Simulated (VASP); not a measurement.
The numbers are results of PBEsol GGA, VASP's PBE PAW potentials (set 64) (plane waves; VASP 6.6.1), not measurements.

The input files of a VASP run:

### INCAR
```
SYSTEM = CdI2
PREC = Accurate
ENCUT = 400
EDIFF = 1E-7
NELM = 100
ALGO = Normal
LREAL = .FALSE.
LASPH = .TRUE.
ISMEAR = 0
SIGMA = 0.01
GGA = PS
LMAXMIX = 4
LWAVE = .FALSE.
LCHARG = .FALSE.
LOPTICS = .TRUE.
NBANDS = 51
NEDOS = 1001
CSHIFT = 0.1
```

**POSCAR**
```
CdI2
1
    2.1081367222    -3.6514001954     0.0000000000
    2.1081367222     3.6514001954    -0.0000000000
    0.0000000000     0.0000000000     6.8648020179
Cd I
1 2
Direct
  0.0000000000   0.0000000000   0.0000000000
  0.3333330000   0.6666670000   0.2489047810
  0.6666670000   0.3333330000   0.7510952190
```

KPOINTS:
```
kpoints
0
gamma
9 9 5
0 0 0
```

POTCAR, in this order: Cd I (PBE.64 set). Program: vasp_std.

The resulting files:

### OSZICAR
```
       N       E                     dE             d eps       ncg     rms          rms(c)
DAV:   1     0.158608421988E+03    0.15861E+03   -0.84943E+03  5268   0.353E+02
DAV:   2     0.179453807101E+01   -0.15681E+03   -0.14342E+03  5993   0.118E+02
DAV:   3    -0.661714070614E+01   -0.84117E+01   -0.83382E+01  6304   0.288E+01
DAV:   4    -0.670241554644E+01   -0.85275E-01   -0.85242E-01  6072   0.274E+00
DAV:   5    -0.670418980418E+01   -0.17743E-02   -0.17742E-02  6260   0.376E-01    0.697E+00
DAV:   6    -0.640409606758E+01    0.30009E+00   -0.22954E-01  6157   0.329E+00    0.556E+00
DAV:   7    -0.637579189358E+01    0.28304E-01   -0.78730E-02  6152   0.941E-01    0.231E+00
DAV:   8    -0.637458727226E+01    0.12046E-02   -0.15468E-02  5994   0.618E-01    0.401E-01
DAV:   9    -0.637435305520E+01    0.23422E-03   -0.72834E-04  6344   0.116E-01    0.178E-01
DAV:  10    -0.637436772075E+01   -0.14666E-04   -0.13785E-04  5874   0.329E-02    0.463E-02
DAV:  11    -0.637436387149E+01    0.38493E-05   -0.11402E-05  5936   0.132E-02    0.332E-02
DAV:  12    -0.637436598353E+01   -0.21120E-05   -0.14833E-06  6008   0.382E-03    0.150E-02
DAV:  13    -0.637436570772E+01    0.27581E-06   -0.45420E-07  5840   0.235E-03    0.270E-03
DAV:  14    -0.637436568121E+01    0.26517E-07   -0.65620E-08  4552   0.631E-04
   1 F= -.63743657E+01 E0= -.63743657E+01  d E =-.110593E-12
 imaginary and real dielectric function
```

### OUTCAR
```
------------------------ aborting loop because EDIFF is reached ----------------------------------------
  FORCE on cell =-STRESS in cart. coord.  units (eV):
  Direction    XX          YY          ZZ          XY          YZ          ZX
  --------------------------------------------------------------------------------------
  Total        0.0059464      0.0059464      0.0003566     -0.0000000      0.0000000      0.0000000
  in kB        0.0901467      0.0901467      0.0054055     -0.0000000      0.0000000      0.0000000
  external PRESSURE =       0.0618996 kB  Pullay stress =       0.0000000 kB
  volume of cell :      105.69
      direct lattice vectors                 reciprocal lattice vectors
     2.108136722 -3.651400195  0.000000000     0.237176268 -0.136933771  0.000000000
     2.108136722  3.651400195  0.000000000     0.237176268  0.136933771  0.000000000
     0.000000000  0.000000000  6.864802018     0.000000000  0.000000000  0.145670625
  FREE ENERGIE OF THE ION-ELECTRON SYSTEM (eV)
  ---------------------------------------------------
  free  energy   TOTEN  =        -6.3743656812 eV

  energy  without entropy=       -6.3743656812  energy(sigma->0) =       -6.37436568

 plasma frequency squared (from intraband transitions) (eV^2)
  --------------------------------------------------------------------------------------
       0.000       0.000       0.000
       0.000       0.000       0.000
       0.000       0.000       0.000

 plasma frequency squared (from interband transitions, int dw w eps(2)(w)) (eV^2)
  --------------------------------------------------------------------------------------
     253.786       0.000      -0.000       0.000      -0.000       0.000
      -0.000      -0.000     253.786       0.000       0.000       0.000
      -0.000      -0.000       0.000      -0.000     253.279       0.000
```
(Selected blocks of OUTCAR.)

The dielectric response may not be converged in the k-mesh; for small gaps it tends to come out too large. Without a dispersion term in the relaxation, distances and binding between the weakly bound layers, chains or molecules are unreliable, and so is what depends on them.

The compound is CdI2 in the 1T layered structure. It was relaxed first.
